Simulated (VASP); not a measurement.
OSZICAR of a VASP run on BaCd2Sb2 (space group P-3m1):

### OSZICAR
```
       N       E                     dE             d eps       ncg     rms          rms(c)
DAV:   1     0.270998993397E+03    0.27100E+03   -0.16688E+04  1456   0.120E+03
DAV:   2     0.403649707961E+01   -0.26696E+03   -0.26224E+03  1702   0.303E+02
DAV:   3    -0.149007763020E+02   -0.18937E+02   -0.18771E+02  1772   0.841E+01
DAV:   4    -0.153370639309E+02   -0.43629E+00   -0.43572E+00  2024   0.103E+01
DAV:   5    -0.153452015761E+02   -0.81376E-02   -0.81354E-02  1882   0.129E+00    0.676E+00
DAV:   6    -0.144339317524E+02    0.91127E+00   -0.31800E+00  1624   0.128E+01    0.548E+00
DAV:   7    -0.143999877174E+02    0.33944E-01   -0.66064E-01  1690   0.361E+00    0.292E+00
DAV:   8    -0.144055835819E+02   -0.55959E-02   -0.61286E-02  1654   0.235E+00    0.610E-01
DAV:   9    -0.144067286857E+02   -0.11451E-02   -0.10770E-02  1704   0.100E+00    0.140E-01
DAV:  10    -0.144069870016E+02   -0.25832E-03   -0.34767E-03  1716   0.378E-01    0.543E-02
DAV:  11    -0.144070738896E+02   -0.86888E-04   -0.31095E-04  1618   0.876E-02    0.249E-02
DAV:  12    -0.144070949871E+02   -0.21097E-04   -0.55770E-05  1634   0.331E-02    0.925E-03
DAV:  13    -0.144070994818E+02   -0.44947E-05   -0.15278E-05  1696   0.200E-02    0.377E-03
DAV:  14    -0.144070998148E+02   -0.33301E-06   -0.16814E-06  1150   0.682E-03
   1 F= -.14407100E+02 E0= -.14407213E+02  d E =0.338535E-03
```

Question: Which electronic solver shows in the log?

Answer: It is blocked Davidson (ALGO = Normal, or the opening steps of other solvers). The INCAR had ALGO = Normal.

Question: Can the final energy be trusted as converged?

Answer: Self-consistency was reached. It stopped with EDIFF = 1E-6, NELM = 100 (PBE GGA, plane waves, VASP's PBE PAW potentials (set 64)).

The structure comes from a computed database's BaCd2Sb2 entry (P-3m1); how it stands against other phases isn't given here. The cell was not relaxed at this level.
